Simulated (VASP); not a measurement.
Crystal: AlTe2.

```
Al Te
1.0
     4.43474    0.00000    0.00000
     0.00000    4.43474    0.00000
     0.00000    0.00000    3.04589
Al Te
1 2
Direct
  0.50000 0.50000 0.50000
  0.00000 0.50000 0.00000
  0.50000 0.00000 0.00000
```

The cell was built by a generator and needn't be a form met in nature.

- Program: VASP 6.6.1
- Task: relaxation of cell and atoms
- Functional: PBE
- Potentials or basis: VASP PAW PBE potentials, release 64 (Al, Te)
- Cutoff: 600 eV
- k mesh: 4 × 4 × 6
- Occupations: gaussian, width 0.1 eV
- Spin: no spin polarisation

At the start: pressure 37.3 GPa; volume 19.97 Å³/atom.

Problem. How do energy, volume and symmetry change on relaxing?

Solution. Over 12 steps the energy falls by 819.7 meV/atom and the volume is 28.86 Å³/atom (+44.6 %); space group P4/mmm (No. 123, to 0.05 Å).

Step by step:
| step | energy change (eV) | largest force (eV/Å) | pressure (GPa) | volume (Å³) |
| --- | --- | --- | --- | --- |
| 1 | 0.0000 | 0.0000 | 37.28 | 59.90 |
| 2 | -1.6763 | 0.0000 | -6.39 | 109.83 |
| 3 | -2.2644 | 0.0000 | -0.17 | 86.16 |
| 4 | -2.2638 | 0.0000 | -0.48 | 86.75 |
| 5 | -2.3175 | 0.0000 | -0.54 | 86.66 |
| 6 | -2.4137 | 0.0000 | -0.43 | 86.33 |
| 7 | -2.4337 | 0.0000 | 1.36 | 85.11 |
| 8 | -2.4572 | 0.0000 | 0.58 | 85.63 |
| 9 | -2.4576 | 0.0000 | 0.51 | 85.68 |
| 10 | -2.4577 | 0.0000 | 0.46 | 85.72 |
| 11 | -2.4581 | 0.0000 | -0.40 | 87.33 |
| 12 | -2.4590 | 0.0000 | -0.01 | 86.59 |

Final structure:
```yaml
crystal:
  lattice:
    - [4.70854, 0.00000, 0.00000]
    - [0.00000, 4.70854, 0.00000]
    - [0.00000, 0.00000, 3.90585]
  atoms:
    - { symbol: Al, position: [0.50000, 0.50000, 0.50000] }
    - { symbol: Te, position: [0.00000, 0.50000, 0.00000] }
    - { symbol: Te, position: [0.50000, 0.00000, 0.00000] }
```

Caveat: the volume moved by over 15 % at a fixed basis, so the end points are rough.

The PBE cell relaxation behind this (3 atoms in its input) took 75 s on one MPI rank of Intel Xeon Platinum 8488C (Sapphire Rapids). Command: `mpirun -np 1 vasp_std > vasp.out`. The host was shared, so the time is rough.
